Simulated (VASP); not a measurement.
# PbCl4 (a cell with a defect) in VASP: density of states with PBE

Aim: the density of states of PbCl4 (a cell with a defect) with PBE.

Program: VASP 6.6.1. These are calculated values, not measurements. Logs are shortened: lines on timing, memory, paths and dates and some standing lists are left out, and cuts for length are marked.

## Step 1: The crystal as given

The cell holds a defect, 10 atoms: a = 5.427 Å, b = 6.611 Å, c = 9.811 Å, α = 102.88°, β = 73.95°, γ = 114.17°.

The cell was built by a generator and needn't be a form met in nature.

## Step 2: Density of states, PBE

The input, POSCAR:

```
PbCl4
1.0
    0.0014840000      5.4269970000      0.0027290000
    2.7202080000     -2.7100200000      5.3818290000
    7.8167190000      2.7129400000     -5.2715570000
Cl Pb
8 2
Direct
    0.2686610000      0.7789070000      0.7713830000
    0.8792950000      0.3806940000      0.6694300000
    0.1170740000      0.5490160000      0.3111620000
    0.8533670000      0.9520040000      0.1958320000
    0.3735070000      0.6978010000      0.9258460000
    0.6330640000      0.8027370000      0.5268530000
    0.6446960000      0.3043310000      0.0408010000
    0.4268740000      0.2163980000      0.4282660000
    0.7116840000      0.2189820000      0.2428370000
    0.1275810000      0.0767330000      0.8171120000
```

The input, INCAR.step1:

```
PREC = Accurate ; ENCUT = 520
EDIFF = 1E-6 ; ISMEAR = -1
SIGMA = 0.1366 ; LREAL = False
LASPH = True ; NELM = 80
ALGO = Normal ; ISIF = 2
LWAVE = False ; LCHARG = True
GGA = PE ; NBANDS = 53
NELECT = 83.0
```

The input, KPOINTS.step1:

```
Automatic mesh
0
Gamma
  4 3 2
  0 0 0.5
```

The input, INCAR.step2:

```
PREC = Accurate ; ENCUT = 520
EDIFF = 1E-6 ; ISMEAR = 0
SIGMA = 0.1366 ; LREAL = False
LASPH = True ; NELM = 80
ALGO = Normal ; ISIF = 2
LWAVE = False ; LCHARG = False
GGA = PE ; LORBIT = 11
NBANDS = 53 ; NEDOS = 2001
ICHARG = 11 ; NELECT = 83.0
```

The input, KPOINTS.step2:

```
Automatic mesh
0
Gamma
  6 5 3
```

Potentials or basis: VASP PAW PBE potentials, release 64 (Cl, Pb_d).

On the command line:

```
$ cat potpaw_PBE.64/Cl/POTCAR potpaw_PBE.64/Pb_d/POTCAR > POTCAR
$ cp INCAR.step1 INCAR
$ cp KPOINTS.step1 KPOINTS
$ mpirun -np 1 vasp_std > vasp.out
$ cp INCAR.step2 INCAR
$ cp KPOINTS.step2 KPOINTS
$ mpirun -np 1 vasp_std > vasp.out
```

OUTCAR:

```text
PREC = Accurate
   ENCUT = 520
   EDIFF = 1E-6
   ISMEAR = 0
   LREAL = False
   LASPH = True
   NELM = 80
   ISIF = 2
   GGA = PE
   LORBIT = 11
   ICHARG = 11
   NELECT = 83.0

 ion  position               nearest neighbor table
   1  0.269  0.779  0.771-   5 2.00  10 2.31   6 2.64
   2  0.879  0.381  0.669-
   3  0.117  0.549  0.311-   9 2.51
   4  0.853  0.952  0.196-   9 2.11
   5  0.374  0.698  0.926-   1 2.00
   6  0.633  0.803  0.527-   1 2.64
   7  0.645  0.304  0.041-   9 2.33
   8  0.427  0.216  0.428-   9 2.03
   9  0.712  0.219  0.243-   8 2.03   4 2.11   7 2.33   3 2.51
  10  0.128  0.077  0.817-   1 2.31

  LATTYP: Found a triclinic cell.
 ALAT       =     6.6168751097
 B/A-ratio  =     1.5925197663
 C/A-ratio  =     0.8201753545
 COS(alpha) =     0.0005558004
 COS(beta)  =     0.4111349253
 COS(gamma) =     0.4199329113

  Lattice vectors:

 A1 = (   2.7216920000,   2.7169770000,   5.3845580000)
 A2 = (  10.5369270000,   0.0029200000,   0.1102720000)
 A3 = (   0.0014840000,   5.4269970000,   0.0027290000)

Analysis of symmetry for initial positions (statically):
=====================================================================
 Subroutine PRICEL returns:
 Original cell was already a primitive cell.

 Routine SETGRP: Setting up the symmetry group for a
 triclinic supercell.

 Subroutine GETGRP returns: Found  1 space group operations
 (whereof  1 operations were pure point group operations)
 out of a pool of  2 trial point group operations.

The static configuration has the point symmetry C_1 .

Analysis of symmetry for dynamics (positions and initial velocities):
=====================================================================
 Subroutine PRICEL returns:
 Original cell was already a primitive cell.

 Routine SETGRP: Setting up the symmetry group for a
 triclinic supercell.

 Subroutine GETGRP returns: Found  1 space group operations
 (whereof  1 operations were pure point group operations)
 out of a pool of  2 trial point group operations.

The dynamic configuration has the point symmetry C_1 .

 Subroutine INISYM returns: Found  1 space group operations
 (whereof  1 operations are pure point group operations),
 and found     1 'primitive' translations

----------------------------------------------------------------------------------------

                                     Primitive cell

  volume of cell :     306.2034

  direct lattice vectors                    reciprocal lattice vectors
     0.001484000  5.426997000  0.002729000    -0.001027272  0.184217341  0.093281870
     2.720208000 -2.710020000  5.381829000     0.093454637 -0.000095214  0.138526497
     7.816719000  2.712940000 -5.271557000     0.095409017 -0.000001839 -0.048224749

  length of vectors
     5.426997889  6.611189254  9.810731500     0.206491141  0.167102868  0.106904195

  position of ions in fractional coordinates (direct lattice)
     0.268661000  0.778907000  0.771383000
     0.879295000  0.380694000  0.669430000
     0.117074000  0.549016000  0.311162000
     0.853367000  0.952004000  0.195832000
     0.373507000  0.697801000  0.925846000
     0.633064000  0.802737000  0.526853000
     0.644696000  0.304331000  0.040801000
     0.426874000  0.216398000  0.428266000
     0.711684000  0.218982000  0.242837000
     0.127581000  0.076733000  0.817112000

  ion indices of the primitive-cell ions
   primitive index   ion index
                 1           1
                 2           2
                 3           3
                 4           4
                 5           5
                 6           6
                 7           7
                 8           8
                 9           9
                10          10

----------------------------------------------------------------------------------------

 KPOINTS: Automatic mesh

Automatic generation of k-mesh.
 Grid dimensions read from file:
 generate k-points for:    6    5    3

 Generating k-lattice:

  Cartesian coordinates                     Fractional coordinates (reciprocal lattice)
    -0.000171212  0.030702890  0.015546978     0.166666667  0.000000000  0.000000000
     0.018690927 -0.000019043  0.027705299    -0.000000000  0.200000000  0.000000000
     0.031803006 -0.000000613 -0.016074916     0.000000000  0.000000000  0.333333333

  Length of vectors
     0.034415190  0.033420574  0.035634732

  Shift w.r.t. Gamma in fractional coordinates (k-lattice)
     0.000000000  0.000000000  0.000000000

 Subroutine IBZKPT returns following result:
 ===========================================

 Found     46 irreducible k-points:

 Following reciprocal coordinates:
            Coordinates               Weight
  0.000000  0.000000  0.000000      1.000000
  0.166667  0.000000 -0.000000      2.000000
  0.333333  0.000000 -0.000000      2.000000
  0.500000  0.000000  0.000000      1.000000
 -0.000000  0.200000  0.000000      2.000000
  0.166667  0.200000  0.000000      2.000000
[... 16 lines left out ...]
 -0.000000  0.200000  0.333333      2.000000
  0.166667  0.200000  0.333333      2.000000
 [... further k-points ...]
   k-points           NKPTS =     46   k-points in BZ     NKDIM =     46   number of bands    NBANDS=     53
   number of dos      NEDOS =   2001   number of ions     NIONS =     10
   total plane-waves  NPLWV = 160000
   dimension x,y,z NGX =    40 NGY =   50 NGZ =   80
   dimension x,y,z NGXF=    80 NGYF=  100 NGZF=  160
   ions per type =               8   2
   NGX,Y,Z   is equivalent  to a cutoff of  12.25, 12.57, 13.56 a.u.
   NGXF,Y,Z  is equivalent  to a cutoff of  24.51, 25.15, 27.11 a.u.
 SYSTEM =  unknown system
   PREC   = accura    normal or accurate (medium, high low for compatibility)
   ISTART =      0    job   : 0-new  1-cont  2-samecut
   ICHARG =     11    charge: 1-file 2-atom 10-const
   ISPIN  =      1    spin polarized calculation?
   LNONCOLLINEAR =      F non collinear calculations
   LSORBIT =      F    spin-orbit coupling
   LASPH  =      T    aspherical Exc in radial PAW
   ENCUT  =  520.0 eV  38.22 Ry    6.18 a.u.  10.09 12.29 18.24*2*pi/ulx,y,z
   NELM   =     80;   NELMIN=  2; NELMDL=  0     # of ELM steps
   EDIFF  = 0.1E-05   stopping-criterion for ELM
   LREAL  =      F    real-space projection
   EDIFFG = 0.1E-04   stopping-criterion for IOM
   NSW    =      0    number of steps for IOM
   IBRION =     -1    ionic relax: 0-MD 1-quasi-New 2-CG
   NFREE  =      0    steps in history (QN), initial steepest desc. (CG)
   ISIF   =      2    stress and relaxation
   ISYM   =      2    0-nonsym 1-usesym 2-fastsym
   POTIM  = 0.5000    time-step for ionic-motion
   TEBEG  =    0.0;   TEEND  =   0.0 temperature during run
   PSTRESS=    0.0 pullay stress
   NELECT =      83.0000    total number of electrons
   NUPDOWN=      -1.0000    fix difference up-down
   EMIN   =  10.00;   EMAX   =-10.00  energy-range for DOS
   EFERMI =   0.00;   METHOD = LEGACY
   ISMEAR =     0;   SIGMA  =   0.14  broadening in eV -4-tet -1-fermi 0-gaus
   EFERMI_NEDOS =   21; number of points for ismear=-14 and -15
   IALGO  =     38    algorithm
   IMIX   =      4    mixing-type and parameters
     AMIX     =   0.40;   BMIX     =  1.00
     AMIX_MAG =   1.60;   BMIX_MAG =  1.00
  volume/ion in A,a.u.               =      30.62       206.64
  Fermi-wavevector in a.u.,A,eV,Ry     =   1.059492  2.002149 15.272846  1.122522
  Thomas-Fermi vector in A             =   2.194839
   LORBIT       =     11    0 simple, 1 ext, 2 COOP (PROOUT), +10 PAW based schemes
   GGA     = PE    functional components
   LHFCALC =     F    Hartree Fock is set to
   AEXX    =    0.0000 exact exchange contribution
   IVDW    =     0    specifies the selected vdW correction
   LEPSILON=     F    determine dielectric tensor
   LRPA    =     F    only Hartree local field effects (RPA)
 non-spin polarized calculation
 Gauss-broadening in eV      SIGMA  =   0.14
  energy-cutoff  :      520.00
  volume of cell :      306.20
 maximum number of plane-waves:      8268

 number of electron      83.0000001 magnetization

 Free energy of the ion-electron system (eV)
  ---------------------------------------------------
  ext. energy  EPLUGINS =         0.00000000
  ---------------------------------------------------
  free energy    TOTEN  =       -21.51423090 eV

  energy without entropy =      -21.40582752  energy(sigma->0) =      -21.46002921

 E-fermi :   0.7355     XC(G=0):  -7.8392

 val. band max:        0.7301150289   @ k =  -0.3333  -0.2000   0.3333
 cond. band min:       0.7422532380   @ k =   0.3333   0.2000   0.0000
 fundamental gap:      0.0121382091
 Fermi energy:         0.7355072008

 k-point     1 :       0.0000    0.0000    0.0000
  band No.  band energies     occupation
      1     -18.2711      2.00000
      2     -17.5728      2.00000
      3     -17.1738      2.00000
      4     -16.5535      2.00000
      5     -16.5360      2.00000
      6     -16.5087      2.00000
[... 45 lines left out ...]
     52       8.4482      0.00000
     53       8.7699      0.00000
[... 1286 lines left out ...]
     52       8.6267      0.00000
     53       8.8038      0.00000

 [... further k-points ...]

------------------------ aborting loop because EDIFF is reached ----------------------------------------

  FORCE on cell =-STRESS in cart. coord.  units (eV):
  Direction    XX          YY          ZZ          XY          YZ          ZX
  --------------------------------------------------------------------------------------
  -------------------------------------------------------------------------------------
  Total       12.2981382      8.1150953      8.4956630    -14.0961389     -5.9897833     -1.4696110
  in kB       64.3487239     42.4613891     44.4526699    -73.7565753    -31.3409158     -7.6895859
  external PRESSURE =      50.4209276 kB  Pullay stress =       0.0000000 kB

 VOLUME and BASIS-vectors are now :
 -----------------------------------------------------------------------------
  energy-cutoff  :      520.00
  volume of cell :      306.20
      direct lattice vectors                 reciprocal lattice vectors
     0.001484000  5.426997000  0.002729000    -0.001027272  0.184217341  0.093281870
     2.720208000 -2.710020000  5.381829000     0.093454637 -0.000095214  0.138526497
     7.816719000  2.712940000 -5.271557000     0.095409017 -0.000001839 -0.048224749

 POSITION                                       TOTAL-FORCE (eV/Angst)
 -----------------------------------------------------------------------------------
      8.14887      1.43988      0.12629        -2.717384      2.508202     -2.149702
      6.26962      5.55637     -1.47771        -0.320475     -0.363289     -1.038910
      3.92588     -0.00832      1.31472        -0.388627     -0.173808      0.197788
      4.12168      2.58255      4.09351        -4.044163      4.319296     -3.416897
      9.13580      2.64773     -1.12419         1.086904      0.732819     -1.010629
      6.30281      2.68952      1.54459        -0.091667      0.334641      0.541884
      1.14773      2.78471      1.42453        -1.243249     -0.782055      1.138997
      3.93692      2.89206     -1.09185         6.489079     -5.264451     -4.560431
      2.49492      3.92766     -0.09966        -1.097013      1.684480      6.911167
      6.59605      2.70121     -3.89414         2.326593     -2.995836      3.386734
 -----------------------------------------------------------------------------------
    total drift:                               -0.004085      0.006004     -0.010016

  FREE ENERGIE OF THE ION-ELECTRON SYSTEM (eV)
  ---------------------------------------------------
  free  energy   TOTEN  =       -21.5142308992 eV

  energy  without entropy=      -21.4058275223  energy(sigma->0) =      -21.46002921

 total charge

# of ion       s       p       d       tot
------------------------------------------
    1        1.655   3.347   0.000   5.002
    2        1.613   3.390   0.000   5.004
    3        1.612   3.450   0.000   5.061
    4        1.618   3.535   0.000   5.154
    5        1.628   3.346   0.000   4.973
    6        1.621   3.347   0.000   4.968
    7        1.611   3.482   0.000   5.093
    8        1.620   3.575   0.000   5.195
    9        1.139   1.178  10.045  12.362
   10        1.496   0.404   9.854  11.754
--------------------------------------------------
tot         15.614  29.053  19.899  64.565
```

It took 16 min on 1 thread of AMD EPYC 7R43 (Zen 3), shared host; peak memory 0.67 GiB.

Results:

```yaml
Valence_electrons_inside_the_program's_atomic_spheres: Cl 5.00, 5.06, 5.15, 4.97, 5.09, 5.20; Pb 12.36, 11.75
```

States per cell in windows of 1 eV (zero at the Fermi level; states under -8 eV left out):
```
from (eV)  total  Cl7_p  Cl4_p  Cl6_p  Cl8_p  Cl3_p  Cl2_p
     -8.0   2.00   0.10   0.18   0.00   0.18   0.03   0.00
     -7.0   2.00   0.00   0.00   0.02   0.00   0.00   0.01
     -6.0   2.00   0.01   0.00   0.03   0.00   0.00   0.03
     -5.0   3.84   0.39   0.30   0.02   0.30   0.01   0.02
     -4.0   4.16   0.40   0.78   0.01   0.62   0.24   0.01
     -3.0  10.31   1.52   1.46   0.22   0.91   0.14   0.15
     -2.0   7.09   0.92   0.60   0.33   1.10   0.93   0.30
     -1.0  13.79   0.10   0.13   2.76   0.36   2.09   2.92
      0.0   2.83   0.02   0.02   0.40   0.01   0.06   0.22
      1.0   0.08   0.00   0.00   0.00   0.00   0.00   0.00
      2.0   5.61   0.27   0.22   0.06   0.19   0.17   0.13
      3.0   0.31   0.03   0.02   0.00   0.02   0.01   0.00
      4.0   1.99   0.03   0.00   0.00   0.00   0.00   0.04
      5.0   2.01   0.05   0.06   0.00   0.07   0.12   0.00
      6.0   2.44   0.05   0.05   0.01   0.06   0.04   0.01
      7.0   5.11   0.07   0.09   0.03   0.07   0.04   0.04
```

Caveat: the cell carries a net charge on a neutralising background, which shifts energy and pressure; the cell is charged against a uniform background, so pressure and absolute levels hang on convention; an odd number of electrons without spin polarisation forces a metal; a magnetic or distorted state may lie lower. Spin-orbit coupling is left out, which matters for the levels of Pb.
